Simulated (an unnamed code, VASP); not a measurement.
# PtSe2: VASP beside the unnamed code

Aim: how closely do two programs agree when they are given the same cell, functional and k mesh? The start cell is built, not measured: As first built, before any earlier steps moved the atoms (in the runner's words): it takes the PtS2 structure with some of its atoms replaced by other elements, volume scaled by an estimate. The cell is taken from a series of VASP runs on this material, whose earlier steps may have relaxed, scaled or displaced it; both programs get it as it stands.

Calculated with the unnamed code; plane waves, with VASP 6.6.1 beside it; band structure at LDA, band structure at PBEsol and band structure at r2SCAN.

## (1) The starting structure

The structure is trigonal, space group P-3m1 (No. 164). Conventional cell: a = 3.785 Å, b = 3.785 Å, c = 5.384 Å, α = 90.00°, β = 90.00°, γ = 120.00°. Pt has 6 Se at 2.54 Å nearest. Se has 3 Pt at 2.54 Å nearest. As first built, before any earlier steps moved the atoms (in the runner's words): sites of the PtS2 structure (space group 164) filled with other elements, volume scaled by an estimate. Farther neighbours and most contacts between anions are not listed.

## (2) VASP: band structure, LDA

A single point gives forces, pressure and levels at one fixed geometry, so differences don't come from the geometry; what else differs is listed under the comparison.

Lines of VASP's logs that name or quote its potential files are left out.

File INCAR:

```
SYSTEM = PtSe2
PREC = Accurate
ENCUT = 400
EDIFF = 1E-06
NELM = 100
ISMEAR = 0
SIGMA = 0.02
LREAL = .FALSE.
ALGO = Normal
GGA = CA
NBANDS = 24
LORBIT = 11
LWAVE = .FALSE.
LCHARG = .FALSE.
KPAR = 4
```

File POSCAR:

```
PtSe2
1.0
    3.7845975877      0.0000000000      0.0000000000
   -1.8922987938      3.2775575000      0.0000000000
    0.0000000000      0.0000000000      5.3840240956
Pt Se
1 2
Direct
    0.0000000000      0.0000000000      0.0000000000
    0.3333333300      0.6666666700      0.2389777842
    0.6666666700      0.3333333300      0.7610222158
```

File KPOINTS:

```
Automatic mesh
0
Gamma
4 4 3
0 0 0
```

File KPOINTS_OPT:

```
Line mode
16
Line-mode
Reciprocal
  0.00000000   0.00000000   0.00000000 GAMMA
  0.50000000   0.00000000   0.00000000 M

  0.50000000   0.00000000   0.00000000 M
  0.33333333   0.33333333   0.00000000 K

  0.33333333   0.33333333   0.00000000 K
  0.00000000   0.00000000   0.00000000 GAMMA

  0.00000000   0.00000000   0.00000000 GAMMA
  0.00000000   0.00000000   0.50000000 A

  0.00000000   0.00000000   0.50000000 A
  0.50000000   0.00000000   0.50000000 L

  0.50000000   0.00000000   0.50000000 L
  0.33333333   0.33333333   0.50000000 H

  0.33333333   0.33333333   0.50000000 H
  0.00000000   0.00000000   0.50000000 A

  0.50000000   0.00000000   0.50000000 L
  0.50000000   0.00000000   0.00000000 M

  0.33333333   0.33333333   0.00000000 K
  0.33333333   0.33333333   0.50000000 H
```

PAW data sets: Pt and Se (PBE family, release 64).

Run with:

```sh
$ mpirun -np 4 vasp_std
```

Numbers of over 12 decimals in the logs are rounded to 6 here.

The program printed:

```text
[banner, memory and clock lines left out]
running    4 mpi-ranks, on    1 nodes
 distrk:  each k-point on    1 cores,    4 groups
 distr:  one band on    1 cores,    1 groups

 POSCAR found type information on POSCAR PtSe
 POSCAR found :  2 types and       3 ions
|                                                                             |
|               ----> ADVICE to this user running VASP <----                  |
|                                                                             |
|     You enforced a specific xc type in the INCAR file but a different       |
|     [... a line on the potential file left out ...]
|     I HOPE YOU KNOW WHAT YOU ARE DOING!                                     |
|                                                                             |

 LDA part: xc-table for (Slater(with rela. corr.)+CA(PZ))
 , standard interpolation
 POSCAR, INCAR and KPOINTS ok, starting setup
 FFT: planning ... GRIDC
 FFT: planning ... GRID_SOFT
 FFT: planning ... GRID
 WAVECAR not read
 entering main loop
       N       E                     dE             d eps       ncg     rms          rms(c)
DAV:   1     0.858144174103E+02    0.85814E+02   -0.80871E+03   448   0.634E+02
DAV:   2    -0.142601062655E+02   -0.10007E+03   -0.94788E+02   536   0.155E+02
DAV:   3    -0.180827471682E+02   -0.38226E+01   -0.38017E+01   544   0.295E+01
DAV:   4    -0.181070568949E+02   -0.24310E-01   -0.24308E-01   496   0.261E+00
DAV:   5    -0.181073932051E+02   -0.33631E-03   -0.33631E-03   544   0.311E-01    0.125E+01
DAV:   6    -0.173995403906E+02    0.70785E+00   -0.44546E+00   464   0.153E+01    0.719E+00
DAV:   7    -0.170736258829E+02    0.32591E+00   -0.90163E-01   432   0.727E+00    0.343E+00
DAV:   8    -0.170428017267E+02    0.30824E-01   -0.48088E-02   560   0.118E+00    0.803E-01
DAV:   9    -0.170401334632E+02    0.26683E-02   -0.48554E-03   480   0.490E-01    0.184E-01
DAV:  10    -0.170400782766E+02    0.55187E-04   -0.70806E-04   552   0.128E-01    0.257E-02
DAV:  11    -0.170400772090E+02    0.10676E-05   -0.35889E-05   528   0.343E-02    0.186E-02
DAV:  12    -0.170400768269E+02    0.38209E-06   -0.24115E-06   544   0.734E-03
   1 F= -.17040077E+02 E0= -.17039635E+02  d E =-.883357E-03
 Start KPOINTS_OPT (optional k-point list driver)
k-point batch [1-9\144]
       N       E                     dE             ncg
DAV:   1     0.854899125047E+03   -0.39992E+03      448
DAV:   2    -0.313843923699E+02   -0.88628E+03      520
DAV:   3    -0.687529413073E+02   -0.37369E+02      552
DAV:   4    -0.690134222404E+02   -0.26048E+00      456
DAV:   5    -0.690180848495E+02   -0.46626E-02      568
DAV:   6    -0.690182008458E+02   -0.11600E-03      488
DAV:   7    -0.690182040127E+02   -0.31669E-05      560
DAV:   8    -0.690182040868E+02   -0.74140E-07      360
[...]
k-point batch [136-144\144]
       N       E                     dE             ncg
DAV:   1     0.741840842914E+03   -0.56878E+04      440
DAV:   2    -0.122276697689E+03   -0.86412E+03      568
DAV:   3    -0.153877386494E+03   -0.31601E+02      512
DAV:   4    -0.154095505977E+03   -0.21812E+00      536
DAV:   5    -0.154099426986E+03   -0.39210E-02      552
DAV:   6    -0.154099528930E+03   -0.10194E-03      552
DAV:   7    -0.154099531872E+03   -0.29421E-05      544
DAV:   8    -0.154099531944E+03   -0.71900E-07      408
```

OUTCAR, selected parts (step 2):

```text
ion  position               nearest neighbor table
   1  0.000  0.000  0.000-   2 2.54   3 2.54   3 2.54   2 2.54   3 2.54   2 2.54
   2  0.333  0.667  0.239-   1 2.54   1 2.54   1 2.54
   3  0.667  0.333  0.761-   1 2.54   1 2.54   1 2.54

  LATTYP: Found a hexagonal cell.
 ALAT       =     3.7845975877
 C/A-ratio  =     1.4226146825

 Subroutine GETGRP returns: Found 12 space group operations
 (whereof 12 operations were pure point group operations)

The static configuration has the point symmetry D_3d.

 Found      9 irreducible k-points:

   k-points           NKPTS =      9   k-points in BZ     NKDIM =      9   number of bands    NBANDS=     24

   dimension x,y,z NGX =    28 NGY =   28 NGZ =   36
   dimension x,y,z NGXF=    56 NGYF=   56 NGZF=   72

   ENCUT  =  400.0 eV  29.40 Ry    5.42 a.u.   6.17  6.17  8.78*2*pi/ulx,y,z

   NELECT =      22.0000    total number of electrons

 k-points in reciprocal lattice and weights: Automatic mesh
   0.00000000  0.00000000  0.00000000       0.021
   0.25000000  0.00000000  0.00000000       0.125
   0.50000000  0.00000000  0.00000000       0.062
   0.25000000  0.25000000  0.00000000       0.125
   0.00000000  0.00000000  0.33333333       0.042
   0.25000000  0.00000000  0.33333333       0.125
   0.00000000  0.25000000  0.33333333       0.125
   0.50000000  0.00000000  0.33333333       0.125
   0.25000000  0.25000000  0.33333333       0.250

 average (electrostatic) potential at core
       1 -69.5970       2 -53.6395       3 -53.6395

 E-fermi :   5.0902

 k-point     1 :       0.0000    0.0000    0.0000
  band No.  band energies     occupation
    ...
      6       1.3762      2.00000
      7       1.3762      2.00000
      8       2.6965      2.00000
      9       4.0878      2.00000
     10       4.0878      2.00000
     11       5.1687      0.00000
     12       6.6658      0.00000
     13       6.6658      0.00000
     14       8.6849      0.00000
     15       8.9448      0.00000
    ...

 k-point     2 :       0.2500    0.0000    0.0000
  band No.  band energies     occupation
    ...
      7       1.1236      2.00000
      8       1.8848      2.00000
      9       3.1917      2.00000
     10       3.5058      2.00000
     11       3.9344      2.00000
     12       6.1392      0.00000
     13       6.7536      0.00000
     14       9.7542      0.00000
     15      11.0939      0.00000
     16      12.5724      0.00000
    ...

 k-point     3 :       0.5000    0.0000    0.0000
  band No.  band energies     occupation
    ...
      7       1.8522      2.00000
      8       1.8650      2.00000
      9       1.9085      2.00000
     10       1.9362      2.00000
     11       2.2622      2.00000
     12       5.8322      0.00000
     13       7.1518      0.00000
     14       9.4743      0.00000
     15      10.6496      0.00000
     16      12.0957      0.00000
    ...

  Total       -2.4841109     -2.4841106     -2.7117317     -0.0000000      0.0000000      0.0000000
  in kB      -59.5942743    -59.5942687    -65.0549396     -0.0000000      0.0000000      0.0000000
  external PRESSURE =     -61.4144942 kB  Pullay stress =       0.0000000 kB

  energy-cutoff  :      400.00
  volume of cell :       66.78
      direct lattice vectors                 reciprocal lattice vectors
     3.784597588  0.000000000  0.000000000     0.264228885  0.152552625  0.000000000
    -1.892298794  3.277557500  0.000000000     0.000000000  0.305105250  0.000000000
     0.000000000  0.000000000  5.384024096     0.000000000  0.000000000  0.185734681

 POSITION                                       TOTAL-FORCE (eV/Angst)
 -----------------------------------------------------------------------------------
      0.00000      0.00000      0.00000         0.000000      0.000000      0.000000
     -0.00000      2.18504      1.28666        -0.000000      0.000000     -0.325374
      1.89230      1.09252      4.09736         0.000000     -0.000000      0.325374
 -----------------------------------------------------------------------------------
    total drift:                                0.000000      0.000000      0.000000

  FREE ENERGIE OF THE ION-ELECTRON SYSTEM (eV)
  ---------------------------------------------------
  free  energy   TOTEN  =       -17.0400768269 eV

  energy  without entropy=      -17.0391934704  energy(sigma->0) =      -17.03963515

 total charge
# of ion       s       p       d       tot
------------------------------------------
    1        0.661   0.650   8.010   9.321
    2        1.491   2.196   0.059   3.746
    3        1.491   2.196   0.059   3.746
--------------------------------------------------
tot          3.642   5.042   8.128  16.813

[... 3 further parts left out ...]
```

At this level the cell is under a tension of 6.1 GPa, so at these settings it is away from equilibrium.

## (3) the unnamed code: band structure, LDA

The unnamed code runs on its default PAW (the set named soft_2) files.

The same cell, functional (in two slightly different forms), mesh and smearing now go to the unnamed code, which takes its cutoff from its data sets.

File input.yaml:

```yaml
crystal:
  lattice:
    - [3.7845975877, 0.0, 0.0]
    - [-1.8922987938, 3.2775575, 0.0]
    - [0.0, 0.0, 5.3840240956]
  atoms:
    - { symbol: Pt, position: [0.0, 0.0, 0.0] }
    - { symbol: Se, position: [0.33333333, 0.66666667, 0.2389777842] }
    - { symbol: Se, position: [0.66666667, 0.33333333, 0.7610222158] }
hamiltonian:
  xc: lda
  pseudopotentials: { kind: paw }
kpoints:
  mp_grid: { grid: [4, 4, 3] }
  band_path:
    path:
      - [0.0, 0.0, 0.0]
      - [0.13333, 0.0, 0.0]
      - [0.3, 0.0, 0.0]
      - [0.46667, 0.0, 0.0]
      - [0.46667, 0.06667, 0.0]
      - [0.41111, 0.17778, 0.0]
      - [0.35556, 0.28889, 0.0]
      - [0.28889, 0.28889, 0.0]
      - [0.17778, 0.17778, 0.0]
      - [0.06667, 0.06667, 0.0]
      - [0.0, 0.0, 0.03333]
      - [0.0, 0.0, 0.2]
      - [0.0, 0.0, 0.36667]
      - [0.0, 0.0, 0.5]
      - [0.16667, 0.0, 0.5]
      - [0.3, 0.0, 0.5]
      - [0.46667, 0.0, 0.5]
      - [0.46667, 0.06667, 0.5]
      - [0.41111, 0.17778, 0.5]
      - [0.35556, 0.28889, 0.5]
      - [0.28889, 0.28889, 0.5]
      - [0.17778, 0.17778, 0.5]
      - [0.06667, 0.06667, 0.5]
      - [0.5, 0.0, 0.46667]
      - [0.5, 0.0, 0.3]
      - [0.5, 0.0, 0.13333]
      - [0.33333, 0.33333, 0.0]
      - [0.33333, 0.33333, 0.16667]
      - [0.33333, 0.33333, 0.33333]
      - [0.33333, 0.33333, 0.5]
    npoints: 1
scf:
  occupations: { method: gaussian, width: 0.02 }
  n_extra_bands: 7
output:
  forces: true
  stress: true
  eigenvalues: true
```

Run with:

```sh
$ dft run input.yaml --threads 2 --pin off --max-ram 4608MiB --backend cpu --events-out ev --progress --plain --runs-dir out
```

The program printed:

```text
scf.n_extra_bands = 7 over 25 filled bands (N_el = 50.0): the run solves 32 bands
Engine: dft, aarch64-unknown-linux-gnu
Pseudopotentials: kind: paw
Pseudopotential: Pt, paw, valence charge 18, recommended cutoff 420 eV (normal), Pt.paw
Pseudopotential: Se, paw, valence charge 16, recommended cutoff 420 eV (normal), Se.paw
Functional definition: SPW92
  exchange = slater_x
  correlation = pw_c
Crystal: 3 atoms, lattice volume = 66.785 Å³
Basis set: ecut = 420 eV, 1277 PW (Γ)
Bands: 32, of which v1, the nominal top of the filled ones, is band 25 counted from 1 (24 counted from 0)
Symmetry: 12 space group operations
Space group: P-3m1 (ITA 164), of the structure as read, at distance tolerance 4.1e-5 Å
k-points: 9 of 48
Non-local potential: Pt, projectors of the file, l = 0: 3, l = 1: 2, l = 2: 2, l = 3: 1
Non-local potential: Se, projectors of the file, l = 0: 2, l = 1: 2, l = 2: 3, l = 3: 1
PAW form: soft (Blöchl's): semilocal exchange-correlation on the pseudo side does not see the compensation charge
PAW frozen core: Pt, regenerated for the run's functional, and the local potential with it (the file was generated under x = pbe(κ = 0.804, μ = 0.219515), c = pbe(β = 0.066725))
PAW frozen core: Se, regenerated for the run's functional, and the local potential with it (the file was generated under x = pbe(κ = 0.804, μ = 0.219515), c = pbe(β = 0.066725))
PAW one-centre angular grid: Pt, 590 points (default); XC on 64 Gauss nodes
PAW one-centre angular grid: Se, 590 points (default); XC on 64 Gauss nodes
Initial density: superposition of atomic densities (neutral atoms: chi_scale 0, normalization atom), corrected by the library's trained network
Initial wavefunctions: pseudopotential atomic-orbital guess
Functional: x = slater, c = lda
SCF iter   1: F=—  HF=-23012.657511 eV  |F-HF|=—  |Δ(HF+E_count)|=         —  Δρ=5.29e-3  dr2=8.88e-3  ethr=1.77e-3  ⟨swp⟩=6.3  Hψ=1173  notcnv=0
preconditioner: auto → LDOS  [insulator: Δε(μ)=0.601 eV  Ē_g=11.072 eV  σ=0.020 eV  W_gap=0.83  n_scr=22 (ndim 8)  ℏωp=21.3 eV  f_vac=0.075  D(μ)=4.42/eV (n_scr^D=40)  ε∞_Penn≈4.7  β→1.0]
SCF iter   2: F=—  HF=-23012.657955 eV  |F-HF|=—  |Δ(HF+E_count)|=   4.45e-4  Δρ=2.01e-3  dr2=3.85e-3  ethr=1.78e-5  ⟨swp⟩=2.2  Hψ=624  notcnv=0  defer=18
SCF iter   3: F=—  HF=-23012.656463 eV  |F-HF|=—  |Δ(HF+E_count)|=   1.49e-3  Δρ=4.86e-4  dr2=2.59e-4  ethr=7.70e-6  ⟨swp⟩=2.0  Hψ=504  notcnv=0  defer=18
SCF iter   4: F=—  HF=-23012.656398 eV  |F-HF|=—  |Δ(HF+E_count)|=   6.55e-5  Δρ=1.99e-4  dr2=4.72e-5  ethr=5.18e-7  ⟨swp⟩=2.1  Hψ=369  notcnv=0  defer=18
SCF iter   5: F=—  HF=-23012.656408 eV  |F-HF|=—  |Δ(HF+E_count)|=   9.61e-6  Δρ=8.79e-5  dr2=9.42e-6  ethr=9.43e-8  ⟨swp⟩=1.0  Hψ=270  notcnv=0  defer=18
SCF iter   6: F=—  HF=-23012.656406 eV  |F-HF|=—  |Δ(HF+E_count)|=   1.54e-6  Δρ=2.99e-5  dr2=1.04e-6  ethr=1.88e-8  ⟨swp⟩=2.0  Hψ=293  notcnv=0  defer=18
SCF iter   7: F=—  HF=-23012.656406 eV  |F-HF|=—  |Δ(HF+E_count)|=   1.93e-7  Δρ=9.24e-6  dr2=1.28e-7  ethr=2.09e-9  ⟨swp⟩=2.0  Hψ=457  notcnv=0  defer=18
SCF iter   8: F=-23012.656406 eV  HF=-23012.656406 eV  |F-HF|=8.24e-9  |Δ(HF+E_count)|=   3.01e-8  Δρ=3.24e-6  dr2=1.21e-8  ethr=2.00e-10  ⟨swp⟩=8.1  Hψ=1229  notcnv=0
SCF 1 converged in 8 iterations: F = -23012.656406 eV  dr2 = 1.21e-8
  greatest PAW one-centre occupation: 1.000 electrons in one spin orbital (limit 2), on the Se atom at site 2 (counted from 0), in its partial waves of l = 2
NSCF: frozen V_eff on 30 k-points
SCF converged after 8 iterations
Free energy (F): -23012.656406 eV
Harris-Foulkes:  -23012.656406 eV  (|F-HF|=8.24e-9)
Internal energy: -23012.655522 eV  (E = F + TS)
E sigma→0 (E₀):  -23012.655964 eV
Entropy (-TS):   -0.000883 eV (-0.294 meV/atom)
Fermi energy:    11.215870 eV
--- Per-component energies (eV) ---
  E_band       = -1054.726750
  E_kinetic    = 873.117808
  E_local      = -7338.843280  (includes V_loc(G=0)·N_el)
  E_nonlocal   = -969.693285
  E_hartree    = 3375.168098
  E_xc         = -466.419594
  E_vxc        = -498.249335  (∫ρ·V_xc dr)
  E_paw        = -12833.213217  (= ΣΔE_a)
  E_vpaw       = 128.611863  (= ΣTr[D̂ρ^β])
  E_aug_tail   = -0.001062  (compensation charges beyond the density's cutoff)
  E_ewald      = -5657.669585
  E_core_change = 4.898594  (= ΣΔE_core)
  E_smearing   = -0.000883  (= −TS)
  E_closure    = -0.000000  (closes the sum)
  Σ components = -23012.656406   (vs F -23012.656406, Δ=0.00e0)
--- Forces (eV/Å), atoms counted from 1 ---
  atom   1  Pt     0.00000000    -0.00000000     0.00000000
  atom   2  Se     0.00000000    -0.00000000    -0.40512973
  atom   3  Se    -0.00000000     0.00000000     0.40512973
  max |Σ_I F_I| component: 2.31e-18 eV/Å
--- Stress (GPa, compression-positive) ---
       -6.641905       0.000000       0.000000
        0.000000      -6.641905      -0.000000
        0.000000      -0.000000      -6.903433
  P = ⅓ Tr σ = -6.7291 GPa (-67.291 kbar)
--- Band table (eV; the first three rows and the last of 9) ---
  k-point 0: bands = [... 21 lower, 8.8256, 10.2177, 10.2177, 11.2969, 12.7924, 12.7924, 14.7752, 15.0830, ... 3 higher]
  k-point 1: bands = [... 21 lower, 8.7045, 9.8193, 10.0157, 10.0157, 13.1767, 13.1767, 15.6139, 16.3514, ... 3 higher]
  k-point 2: bands = [... 21 lower, 8.0194, 9.3267, 9.6399, 10.0600, 12.2712, 12.8794, 15.8902, 17.2022, ... 3 higher]
  k-point 8: bands = [... 21 lower, 8.0488, 8.3174, 8.8623, 9.5311, 11.9193, 12.7609, 16.4640, 17.6319, ... 3 higher]
```

Wall time 2.8 s (2 threads of Arm Neoverse N1, shared host); peak memory 0.31 GiB; 4.9 s of CPU time.

The column dr2 measures how far the density is from self-consistency, as an energy; F and HF (Harris–Foulkes) agree once it is small.

## (4) Comparison

Known differences besides the potentials themselves: the two LDA forms differ slightly; the data sets hold 50 valence electrons in the unnamed code (default PAW (the set named soft_2) files) and 22 in VASP; the cutoff is 420 eV in the unnamed code and 400 eV in VASP; the unnamed code makes its cores anew for this functional, VASP keeps those of its PBE data sets; VASP's log shows a relativistic correction to its local exchange, the unnamed code's none. Total energies have different zeros and are not compared.

Both answers:

```tsv
quantity	unnamed code	VASP	difference
pressure (GPa)	-6.73	-6.14	-0.59
```

Forces (eV/Å; atoms numbered as in POSCAR):

```tsv
atom	unnamed code x, y, z	VASP x, y, z
Pt1	0.000, 0.000, 0.000	0.000, 0.000, 0.000
Se2	0.000, 0.000, -0.405	0.000, 0.000, -0.325
Se3	0.000, 0.000, 0.405	0.000, 0.000, 0.325
```

The forces differ by 38 meV/Å r.m.s., which is 24.5 % of the r.m.s. force of 0.15 eV/Å (both taken over all components). Levels from 3 eV below to 2 eV above the Fermi level differ by 7 meV r.m.s. and 16 meV at most; each VASP level is matched to the nearest of the unnamed code, which flatters the figure a little.

## (5) What the set-up changes

Further runs change the set-up of one program: the unnamed code's method, potentials or start, or VASP's data sets, cutoff or form of LDA. The table gives the unnamed code less VASP for each quantity, since a change that brings one quantity closer may part another.

```tsv
run	r.m.s. force difference (meV/Å)	pressure (GPa)
as above	38	-0.59
cores kept as stored	34	-0.52
The unnamed code's larger PAW set (cutoff 900 eV)	37	-0.56
norm-conserving potentials (cutoff 1170 eV)	42	-0.66
```

Wall times of the further runs, in the table's order: the unnamed code 2.7 s, the unnamed code 8.3 s and the unnamed code 8.1 s, on 2 threads of Arm Neoverse N1, shared host.

(Continued in part 2 of 2.)

[Lines on the potential files, build, host, timing and source positions are cut from VASP's logs without a mark.]

[Logs are printed without paths, hosts, clocks, repeated set-up lines and the standing remarks that a program may print on its own settings, such as how far it seeks lower states.]

[Hosts, paths, dates, database ids (printed as entryN), source tags and the programs' standing remarks are cut or masked in the printed files.]
